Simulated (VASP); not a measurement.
Method: PBEsol GGA, VASP's PBE PAW potentials (set 64) (plane waves; VASP 6.6.1).

A VASP calculation is set up with these files.

File KPOINTS:
```
Automatic mesh
0
Gamma
4 4 6
0 0 0
```

**POSCAR**
```
CrO2
1
    4.4480500000     0.0000000000     0.0000000000
    0.0000000000     4.5292400000     0.0000000000
    0.0000000000     0.0000000000     2.9859600000
Cr O
2 4
Direct
  0.5000000000   0.5000000000   0.5000000000
  0.0000000000   0.0000000000   0.0000000000
  0.7929700000   0.1898200000   0.5000000000
  0.2070300000   0.8101800000   0.5000000000
  0.2929700000   0.3101800000   0.0000000000
  0.7070300000   0.6898200000   0.0000000000
```

INCAR:
```
# general
SYSTEM =CrO2
PREC   =Accurate
ENCUT  =400
LREAL  =.False.
LASPH  =.True.

# electronic loop
EDIFF  =1E-6
NELM   =100
ALGO   =Normal
LMAXMIX=4

# smearing
ISMEAR =0
SIGMA  =0.272

# functional
GGA    =PS

# spin
ISPIN  =2

# ions
ISIF   =2

# output
LWAVE  =.False.
LCHARG =.False.
LORBIT =11
```

POTCAR, in this order: Cr_pv O (PBE.64 set). Program: vasp_std. The INCAR's line for the spin-polarised start is left out here.

At this cut-off the stress carries a Pulay error, which pulls relaxed volumes low. Gaps are read on the run's mesh, which can miss a band edge. The run has a spin-polarised start. Other spin orders were not tried in this run.

Estimate the energy per atom (σ→0), cell moment, pressure, largest force, band gap (on the k-mesh).

* **energy per atom (σ→0)**: -8.804 eV/atom
* **cell moment**: 4.00 μB
* **band gap (on the k-mesh)**: none (metal, semimetal or under 0.01 eV)
* **pressure**: -24.79 GPa
* **largest force**: 0.364 eV/Å

**OSZICAR**
```
...
DAV:  11    -0.528635683154E+02    0.46090E-03   -0.50626E-02  5455   0.225E+00    0.789E-01
DAV:  12    -0.528601179672E+02    0.34503E-02   -0.10309E-02  6182   0.813E-01    0.399E-01
DAV:  13    -0.528596593577E+02    0.45861E-03   -0.12315E-03  5496   0.377E-01    0.187E-01
DAV:  14    -0.528596200066E+02    0.39351E-04   -0.11372E-03  5250   0.344E-01    0.703E-02
DAV:  15    -0.528596244666E+02   -0.44600E-05   -0.10508E-04  5628   0.845E-02    0.321E-02
DAV:  16    -0.528596185309E+02    0.59358E-05   -0.17663E-05  5739   0.285E-02    0.165E-02
DAV:  17    -0.528596176578E+02    0.87309E-06   -0.44922E-06  4602   0.221E-02
   1 F= -.52859618E+02 E0= -.52826595E+02  d E =-.660455E-01  mag=     4.0000
```

The structure comes from a computed database's CrO2 entry (Pnnm); how it stands against other phases isn't given here. The cell was not relaxed at this level. The k-mesh is coarse (spacing up to 0.35 per Å, 2π included), so the numbers may not be converged in it. The run is one of a series of settings (KPOINTS 4×4×6 Γ-centred mesh against the base run), some of them coarse on purpose.
